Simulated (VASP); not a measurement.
Level of theory: PBE GGA, VASP's PBE PAW potentials (set 64) (plane waves; VASP 6.6.1).

The input files of a VASP run:

KPOINTS:
```
Automatic mesh
0
Gamma
5 5 3
0 0 0
```

### INCAR
```
NELM  =  100   # most electronic steps
SIGMA  =  0.05
EDIFFG  =  -0.001   # ionic stop
LASPH  =  T   # aspherical one-centre terms
LMAXMIX  =  4   # l cut-off of mixed one-centre charges
PREC  =  Accurate
IBRION  =  1
NSW  =  30
LREAL  =  F   # projection in real space or not
GGA  =  PE
ISMEAR  =  0   # Gaussian
LWAVE  =  F
ALGO  =  Normal
SYSTEM  =  Mg3Sb2
ISIF  =  2
ENCUT  =  400   # plane-wave cut-off (eV)
EDIFF  =  1E-8   # SCF stop (eV)
LCHARG  =  F
```

File POSCAR:
```
Mg3Sb2
1
    2.2983918029    -3.9809315411     0.0000000000
    2.2983918029     3.9809315411     0.0000000000
    0.0000000000     0.0000000000     7.2717475603
Mg Sb
3 2
Direct
  0.0000000000   0.0000000000   0.0000000000
  0.3333330000   0.6666670000   0.6325190223
  0.6666670000   0.3333330000   0.3674809777
  0.3333330000   0.6666670000   0.2253756094
  0.6666670000   0.3333330000   0.7746243906
```

POTCAR, in this order: Mg Sb (PBE.64 set). Program: vasp_std.

What VASP printed:

### OSZICAR
```
       N       E                     dE             d eps       ncg     rms          rms(c)
DAV:   1     0.405971986609E+02    0.40597E+02   -0.45391E+03   288   0.812E+02
DAV:   2    -0.118717933476E+02   -0.52469E+02   -0.48265E+02   360   0.122E+02
DAV:   3    -0.151507485119E+02   -0.32790E+01   -0.32276E+01   388   0.338E+01
DAV:   4    -0.152015595883E+02   -0.50811E-01   -0.50697E-01   352   0.486E+00
DAV:   5    -0.152025053269E+02   -0.94574E-03   -0.94568E-03   356   0.755E-01    0.439E+00
DAV:   6    -0.146971441331E+02    0.50536E+00   -0.70998E-01   324   0.388E+00    0.270E+00
DAV:   7    -0.145924794145E+02    0.10466E+00   -0.49046E-01   336   0.334E+00    0.104E+00
DAV:   8    -0.145915930535E+02    0.88636E-03   -0.26655E-02   316   0.980E-01    0.642E-02
DAV:   9    -0.145915151140E+02    0.77939E-04   -0.11720E-03   344   0.226E-01    0.321E-02
DAV:  10    -0.145915639634E+02   -0.48849E-04   -0.10884E-04   328   0.678E-02    0.231E-02
DAV:  11    -0.145915835805E+02   -0.19617E-04   -0.25193E-05   324   0.334E-02    0.109E-02
DAV:  12    -0.145915847517E+02   -0.11711E-05   -0.32201E-06   344   0.114E-02    0.239E-03
DAV:  13    -0.145915853339E+02   -0.58226E-06   -0.10886E-06   332   0.562E-03    0.123E-03
DAV:  14    -0.145915852873E+02    0.46582E-07   -0.24427E-07   328   0.269E-03    0.475E-04
DAV:  15    -0.145915853371E+02   -0.49764E-07   -0.72811E-09   252   0.595E-04    0.788E-05
DAV:  16    -0.145915853438E+02   -0.66761E-08   -0.65730E-10   196   0.195E-04
   1 F= -.14591585E+02 E0= -.14591080E+02  d E =-.145916E+02
       N       E                     dE             d eps       ncg     rms          rms(c)
DAV:   1    -0.145915951049E+02   -0.97678E-05   -0.14597E-04   312   0.775E-02    0.207E-03
DAV:   2    -0.145915956423E+02   -0.53735E-06   -0.71596E-06   332   0.171E-02    0.789E-04
DAV:   3    -0.145915956574E+02   -0.15098E-07   -0.25542E-07   356   0.354E-03    0.300E-04
DAV:   4    -0.145915956824E+02   -0.25032E-07   -0.44676E-08   312   0.135E-03    0.167E-04
DAV:   5    -0.145915957082E+02   -0.25763E-07   -0.12651E-09   192   0.283E-04    0.309E-05
DAV:   6    -0.145915957108E+02   -0.25670E-08   -0.26450E-10   184   0.137E-04
   2 F= -.14591596E+02 E0= -.14591094E+02  d E =-.103670E-04
       N       E                     dE             d eps       ncg     rms          rms(c)
DAV:   1    -0.145916047991E+02   -0.90909E-05   -0.84525E-04   300   0.186E-01    0.502E-03
DAV:   2    -0.145916075545E+02   -0.27554E-05   -0.41544E-05   324   0.412E-02    0.192E-03
DAV:   3    -0.145916074302E+02    0.12431E-06   -0.14905E-06   352   0.854E-03    0.732E-04
DAV:   4    -0.145916075069E+02   -0.76675E-07   -0.26112E-07   320   0.326E-03    0.408E-04
DAV:   5    -0.145916075718E+02   -0.64922E-07   -0.74991E-09   204   0.687E-04    0.742E-05
DAV:   6    -0.145916075767E+02   -0.49641E-08   -0.15210E-09   176   0.333E-04
   3 F= -.14591608E+02 E0= -.14591115E+02  d E =-.118660E-04
```

File OUTCAR:
```
------------------------ aborting loop because EDIFF is reached ----------------------------------------
  FORCE on cell =-STRESS in cart. coord.  units (eV):
  Direction    XX          YY          ZZ          XY          YZ          ZX
  --------------------------------------------------------------------------------------
  Total        0.0804686      0.0804686     -0.0802780      0.0000000      0.0000000      0.0000000
  in kB        0.9688561      0.9688561     -0.9665619      0.0000000      0.0000000      0.0000000
  external PRESSURE =       0.3237168 kB  Pullay stress =       0.0000000 kB
  volume of cell :      133.07
      direct lattice vectors                 reciprocal lattice vectors
     2.298391803 -3.980931541  0.000000000     0.217543414 -0.125598744  0.000000000
     2.298391803  3.980931541  0.000000000     0.217543414  0.125598744  0.000000000
     0.000000000  0.000000000  7.271747560     0.000000000  0.000000000  0.137518525
 POSITION                                       TOTAL-FORCE (eV/Angst)
 -----------------------------------------------------------------------------------
     -0.00000      0.00000      0.00000        -0.000000     -0.000000     -0.000000
      2.29839      1.32698      4.59881        -0.000000     -0.000000     -0.000375
      2.29839     -1.32698      2.67294        -0.000000     -0.000000      0.000375
      2.29839      1.32698      1.64048        -0.000000      0.000000     -0.000157
      2.29839     -1.32698      5.63126         0.000000      0.000000      0.000157
 -----------------------------------------------------------------------------------
    total drift:                                0.000000      0.000000     -0.000000
  FREE ENERGIE OF THE ION-ELECTRON SYSTEM (eV)
  ---------------------------------------------------
  free  energy   TOTEN  =       -14.5916075767 eV

  energy  without entropy=      -14.5906230959  energy(sigma->0) =      -14.59111534

 reached required accuracy - stopping structural energy minimisation
```
(Selected blocks of OUTCAR.)

CONTCAR:
```
Mg3Sb2
   1.00000000000000
     2.2983918028999999   -3.9809315410999999    0.0000000000000000
     2.2983918028999999    3.9809315410999999    0.0000000000000000
     0.0000000000000000    0.0000000000000000    7.2717475602999997
  Mg              Sb
     3     2
Direct
    -0.0000000000000000   -0.0000000000000000    0.0000000000000000
     0.3333330000000032    0.6666669999999968    0.6324216589703917
     0.6666669999999968    0.3333330000000032    0.3675783410296081
     0.3333330000000032    0.6666669999999968    0.2255967841094291
     0.6666669999999968    0.3333330000000032    0.7744032158905708
```

The compound is Mg3Sb2 in the a-la2o3 structure. This run relaxes the ions in a fixed cell. Symmetry was kept, so distortions that lower it aren't found. The start is the result of an earlier pass.
